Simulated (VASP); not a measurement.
Method: PBE GGA with D3 dispersion (Becke-Johnson damping), VASP's PBE PAW potentials (set 64) (plane waves; VASP 6.6.1).

Input for VASP

### KPOINTS
```
Automatic mesh
0
Gamma
12 12 1
0 0 0
```

### POSCAR
```
HfS2 monolayer
1.0
  3.6021510868   0.0000000000   0.0000000000
 -1.8010755434   3.1195541387   0.0000000000
  0.0000000000   0.0000000000  18.6420401221
S Hf
2 1
Direct
  0.6666670000   0.3333330000   0.4227210000
  0.3333330000   0.6666670000   0.5772790000
  0.0000000000   0.0000000000   0.5000000000
```

### INCAR
```
LCHARG = .False.
PREC = Normal
SIGMA = 0.05   # width (eV)
LASPH = .True.
ENCUT = 400
NELMIN = 4
ISIF = 4
IVDW = 12   # D3, Becke-Johnson
NELM = 100   # most electronic steps
EDIFFG = -0.03   # ionic stop
ALGO = Normal
LWAVE = .True.
LMAXMIX = 6   # l cut-off of mixed one-centre charges
LREAL = .False.
ISMEAR = 0   # Gaussian
GGA = PE
IBRION = 2   # conjugate gradients
EDIFF = 1E-5   # SCF stop (eV)
NSW = 50   # most ionic steps
SYSTEM = HfS2 monolayer
```

POTCAR, in this order: S Hf_pv (PBE.64 set). Program: vasp_std.

The run wrote:

File OSZICAR:
```
       N       E                     dE             d eps       ncg     rms          rms(c)
DAV:   1     0.926826092161E+02    0.92683E+02   -0.91749E+03   730   0.909E+02
DAV:   2    -0.148377462817E+02   -0.10752E+03   -0.10474E+03   789   0.185E+02
DAV:   3    -0.245478861212E+02   -0.97101E+01   -0.96806E+01   780   0.571E+01
DAV:   4    -0.247047192403E+02   -0.15683E+00   -0.15664E+00   810   0.850E+00
DAV:   5    -0.247098720422E+02   -0.51528E-02   -0.51522E-02   816   0.142E+00    0.513E+01
DAV:   6    -0.230224529669E+02    0.16874E+01   -0.54892E+00   710   0.119E+01    0.379E+01
DAV:   7    -0.230380169320E+02   -0.15564E-01   -0.24989E+00   752   0.980E+00    0.777E+00
DAV:   8    -0.229082309977E+02    0.12979E+00   -0.59278E-01   654   0.481E+00    0.253E+00
DAV:   9    -0.229074018209E+02    0.82918E-03   -0.55968E-02   875   0.150E+00    0.885E-01
DAV:  10    -0.229068638204E+02    0.53800E-03   -0.56934E-03   754   0.407E-01    0.284E-01
DAV:  11    -0.229065126483E+02    0.35117E-03   -0.12183E-03   805   0.187E-01    0.228E-01
DAV:  12    -0.229064998276E+02    0.12821E-04   -0.11391E-04   768   0.601E-02    0.170E-01
DAV:  13    -0.229065966665E+02   -0.96839E-04   -0.10867E-04   731   0.558E-02    0.527E-02
DAV:  14    -0.229067268968E+02   -0.13023E-03   -0.10061E-04   710   0.426E-02    0.381E-02
DAV:  15    -0.229068014427E+02   -0.74546E-04   -0.89477E-06   572   0.136E-02    0.349E-02
DAV:  16    -0.229068419756E+02   -0.40533E-04   -0.47298E-06   614   0.771E-03    0.176E-02
DAV:  17    -0.229068799016E+02   -0.37926E-04   -0.54569E-06   586   0.932E-03    0.115E-02
DAV:  18    -0.229069065095E+02   -0.26608E-04   -0.10651E-06   509   0.440E-03    0.692E-03
DAV:  19    -0.229069268161E+02   -0.20307E-04   -0.10200E-06   530   0.339E-03    0.600E-03
DAV:  20    -0.229069365311E+02   -0.97150E-05   -0.48870E-07   544   0.262E-03
   1 F= -.23602451E+02 E0= -.23602451E+02  d E =-.236025E+02
       N       E                     dE             d eps       ncg     rms          rms(c)
DAV:   1    -0.229100036479E+02   -0.30768E-02   -0.21712E-01   570   0.252E+00    0.555E-01
DAV:   2    -0.229109152000E+02   -0.91155E-03   -0.10869E-02   752   0.623E-01    0.344E-01
DAV:   3    -0.229108651493E+02    0.50051E-04   -0.22308E-04   745   0.105E-01    0.172E-01
DAV:   4    -0.229108519039E+02    0.13245E-04   -0.57827E-05   752   0.427E-02    0.435E-02
DAV:   5    -0.229108494796E+02    0.24244E-05   -0.35741E-06   509   0.130E-02
   2 F= -.23605337E+02 E0= -.23605337E+02  d E =-.288573E-02
       N       E                     dE             d eps       ncg     rms          rms(c)
DAV:   1    -0.229115270552E+02   -0.67515E-03   -0.57108E-02   570   0.129E+00    0.288E-01
DAV:   2    -0.229117632062E+02   -0.23615E-03   -0.28739E-03   752   0.320E-01    0.176E-01
DAV:   3    -0.229117498547E+02    0.13352E-04   -0.57061E-05   745   0.530E-02    0.884E-02
DAV:   4    -0.229117452190E+02    0.46357E-05   -0.14006E-05   500   0.219E-02
   3 F= -.23605703E+02 E0= -.23605703E+02  d E =-.325167E-02
       N       E                     dE             d eps       ncg     rms          rms(c)
DAV:   1    -0.229144573447E+02   -0.27075E-02   -0.54339E-02   570   0.155E+00    0.286E-01
DAV:   2    -0.229137883476E+02    0.66900E-03   -0.28258E-03   696   0.370E-01    0.132E-01
DAV:   3    -0.229136229167E+02    0.16543E-03   -0.30688E-04   800   0.983E-02    0.549E-02
DAV:   4    -0.229135744042E+02    0.48513E-04   -0.46396E-05   808   0.400E-02    0.338E-02
DAV:   5    -0.229135465044E+02    0.27900E-04   -0.30944E-05   739   0.311E-02    0.142E-02
DAV:   6    -0.229135603166E+02   -0.13812E-04   -0.40214E-06   460   0.129E-02    0.599E-03
DAV:   7    -0.229135821659E+02   -0.21849E-04   -0.36005E-06   537   0.934E-03    0.323E-03
DAV:   8    -0.229136056908E+02   -0.23525E-04   -0.29040E-06   614   0.700E-03    0.310E-03
DAV:   9    -0.229136203895E+02   -0.14699E-04   -0.18059E-06   593   0.508E-03    0.166E-03
DAV:  10    -0.229136272365E+02   -0.68470E-05   -0.85471E-07   565   0.317E-03
   4 F= -.23606124E+02 E0= -.23606124E+02  d E =-.420810E-03
       N       E                     dE             d eps       ncg     rms          rms(c)
DAV:   1    -0.229218030619E+02   -0.81827E-02   -0.28853E-01   577   0.357E+00    0.652E-01
DAV:   2    -0.229181161098E+02    0.36870E-02   -0.15046E-02   710   0.854E-01    0.305E-01
DAV:   3    -0.229172988501E+02    0.81726E-03   -0.16516E-03   814   0.227E-01    0.130E-01
DAV:   4    -0.229170899232E+02    0.20893E-03   -0.24803E-04   831   0.928E-02    0.787E-02
DAV:   5    -0.229169760545E+02    0.11387E-03   -0.16930E-04   787   0.719E-02    0.337E-02
DAV:   6    -0.229170378647E+02   -0.61810E-04   -0.23110E-05   593   0.291E-02    0.143E-02
DAV:   7    -0.229171224781E+02   -0.84613E-04   -0.20786E-05   643   0.215E-02    0.885E-03
DAV:   8    -0.229172137403E+02   -0.91262E-04   -0.20763E-05   694   0.185E-02    0.678E-03
DAV:   9    -0.229172496859E+02   -0.35946E-04   -0.55804E-06   628   0.933E-03    0.336E-03
DAV:  10    -0.229172665387E+02   -0.16853E-04   -0.33375E-06   600   0.632E-03    0.184E-03
DAV:  11    -0.229172718043E+02   -0.52655E-05   -0.16465E-06   621   0.398E-03
   5 F= -.23606405E+02 E0= -.23606405E+02  d E =-.702178E-03
```

File OUTCAR:
```
------------------------ aborting loop because EDIFF is reached ----------------------------------------
 Edisp (eV)   -0.68913
  FORCE on cell =-STRESS in cart. coord.  units (eV):
  Direction    XX          YY          ZZ          XY          YZ          ZX
  --------------------------------------------------------------------------------------
  Total      -0.05919    -0.05919    -0.01597     0.00000     0.00000    -0.00000
  in kB      -0.45271    -0.45271    -0.12214     0.00000     0.00000    -0.00000
  external pressure =       -0.34 kB  Pullay stress =        0.00 kB
  volume of cell :      209.48
      direct lattice vectors                 reciprocal lattice vectors
     3.613392117 -0.000000000 -0.000000000     0.276748265  0.159780697 -0.000000000
    -1.806696059  3.129289144  0.000000000     0.000000000  0.319561394 -0.000000000
     0.000000000  0.000000000 18.526232231     0.000000000 -0.000000000  0.053977516
  FREE ENERGIE OF THE ION-ELECTRON SYSTEM (eV)
  ---------------------------------------------------
  free  energy   TOTEN  =       -23.6064050934 eV

  energy  without entropy=      -23.6064050934  energy(sigma->0) =      -23.60640509

 reached required accuracy - stopping structural energy minimisation
```
(Selected blocks of OUTCAR.)

**CONTCAR**
```
HfS2 monolayer
   1.00000000000000
     3.6133921173070251   -0.0000000000000000   -0.0000000000000000
    -1.8066960586535126    3.1292891444551985    0.0000000000000000
     0.0000000000000000    0.0000000000000001   18.5262322308163938
  S               Hf
     2     1
Direct
     0.6666669999999968    0.3333330000000032    0.4216250338089428
     0.3333330000000032    0.6666669999999968    0.5783749661910573
     0.0000000000000000    0.0000000000000000    0.5000000000000000
```

OUTCAR:
```
 val. band max:       -3.2951652365   @ k =   0.0000   0.0000   0.0000

 cond. band min:      -2.0693736139   @ k =   0.5000  -0.0000   0.0000


 Fermi energy:        -3.0111986551

 k-point     1 :       0.0000    0.0000    0.0000
  band No.  band energies     occupation
      1     -33.9343      2.00000
      2     -33.8203      2.00000
      3     -33.8203      2.00000
      4     -16.1685      2.00000
      5     -14.7660      2.00000
      6      -7.4262      2.00000
      7      -5.9028      2.00000
      8      -5.9028      2.00000
      9      -4.2301      2.00000
     10      -3.2952      2.00000
     11      -3.2952      2.00000
     12      -1.2185      0.00000
     13      -1.2185      0.00000
     14      -0.5139      0.00000
     15       2.0432      0.00000

 k-point     2 :       0.0833    0.0000    0.0000
  band No.  band energies     occupation
      1     -33.9316      2.00000
      2     -33.8340      2.00000
      3     -33.8234      2.00000
      4     -16.0868      2.00000
      5     -14.7708      2.00000
      6      -7.3355      2.00000
      7      -6.0898      2.00000
      8      -5.8607      2.00000
      9      -4.0533      2.00000
     10      -3.8105      2.00000
     11      -3.4968      2.00000
     12      -1.1959      0.00000
     13      -0.9639      0.00000
     14      -0.3553      0.00000
     15       1.9807      0.00000

 k-point     3 :       0.1667    0.0000    0.0000
  band No.  band energies     occupation
      1     -33.9244      2.00000
      2     -33.8713      2.00000
      3     -33.8318      2.00000
      4     -15.8569      2.00000
      5     -14.7828      2.00000
      6      -7.0921      2.00000
      7      -6.4159      2.00000
      8      -5.7584      2.00000
      9      -4.8192      2.00000
     10      -3.8791      2.00000
     11      -3.8163      2.00000
     12      -1.3648      0.00000
     13      -0.4403      0.00000
     14       0.0135      0.00000
     15       1.6216      0.00000
...
```

Unless said otherwise, spin-orbit coupling is left out, though it shifts the bands of the heavy elements here.

The cell is a sheet with vacuum, built from HfS2 (1T layered).
